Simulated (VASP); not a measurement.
All values below come from PBE GGA, VASP's PBE PAW potentials (set 64) (plane waves; VASP).

Input for VASP

### POSCAR
```
ZrN
1
    0.0000000000     2.3399210000     2.3399210000
    2.3399210000     0.0000000000     2.3399210000
    2.3399210000     2.3399210000     0.0000000000
Zr N
1 1
Direct
  0.5000000000   0.5000000000   0.5000000000
  0.0000000000   0.0000000000   0.0000000000
```

KPOINTS_OPT:
```
k-points along high-symmetry lines
10
Line-mode
Reciprocal
  0.000000   0.000000   0.000000 ! GAMMA
  0.500000   0.000000   0.500000 ! X

  0.500000   0.000000   0.500000 ! X
  0.625000   0.250000   0.625000 ! U

  0.375000   0.375000   0.750000 ! K
  0.000000   0.000000   0.000000 ! GAMMA

  0.000000   0.000000   0.000000 ! GAMMA
  0.500000   0.500000   0.500000 ! L

  0.500000   0.500000   0.500000 ! L
  0.500000   0.250000   0.750000 ! W

  0.500000   0.250000   0.750000 ! W
  0.500000   0.000000   0.500000 ! X
```

**KPOINTS**
```
Automatic mesh
0
Gamma
8 8 8
0 0 0
```

### INCAR
```
# general
SYSTEM  = ZrN
PREC    = Accurate
ENCUT   = 400   # plane-wave cut-off (eV)
LREAL   = .FALSE.
LASPH   = .TRUE.

# electronic loop
EDIFF   = 1E-6   # SCF stop (eV)
NELM    = 100
ALGO    = Normal   # blocked Davidson
LMAXMIX = 4   # l cut-off of mixed one-centre charges

# smearing
ISMEAR  = -1
SIGMA   = 0.05

# functional
GGA     = PE   # PBE

# ions
ISIF    = 2

# output
LWAVE   = .FALSE.
LCHARG  = .FALSE.
```

POTCAR, in this order: Zr_sv N (PBE.64 set). Program: vasp_std.

At this cut-off the stress carries a Pulay error, which pulls relaxed volumes low.

Question: What does the run give for the energy per atom (σ→0), pressure, band gap (over mesh and band path)?

Answer: 
```yaml
energy per atom (σ→0): -10.153 eV/atom
band gap (over mesh and band path): none (metal, semimetal or under 0.01 eV)
pressure: -14.49 GPa
```

### OSZICAR
```
...
DAV:  10    -0.203102859081E+02    0.32007E-03   -0.47849E-03   804   0.740E-01    0.188E-01
DAV:  11    -0.203102503216E+02    0.35587E-04   -0.31936E-04   780   0.209E-01    0.359E-02
DAV:  12    -0.203102477596E+02    0.25621E-05   -0.94259E-06  1040   0.276E-02    0.452E-03
DAV:  13    -0.203102479840E+02   -0.22439E-06   -0.66809E-07   504   0.821E-03
   1 F= -.20310248E+02 E0= -.20305164E+02  d E =-.101675E-01
       N       E                     dE             ncg
       N       E                     dE             ncg
       N       E                     dE             ncg
```

The structure comes from a computed database's ZrN entry; how it stands against other phases isn't given here. The cell was deliberately stretched from that entry's and not relaxed, which is why the pressure is strongly negative. The electron count is odd and the run is not spin-polarised, which forces a metal.
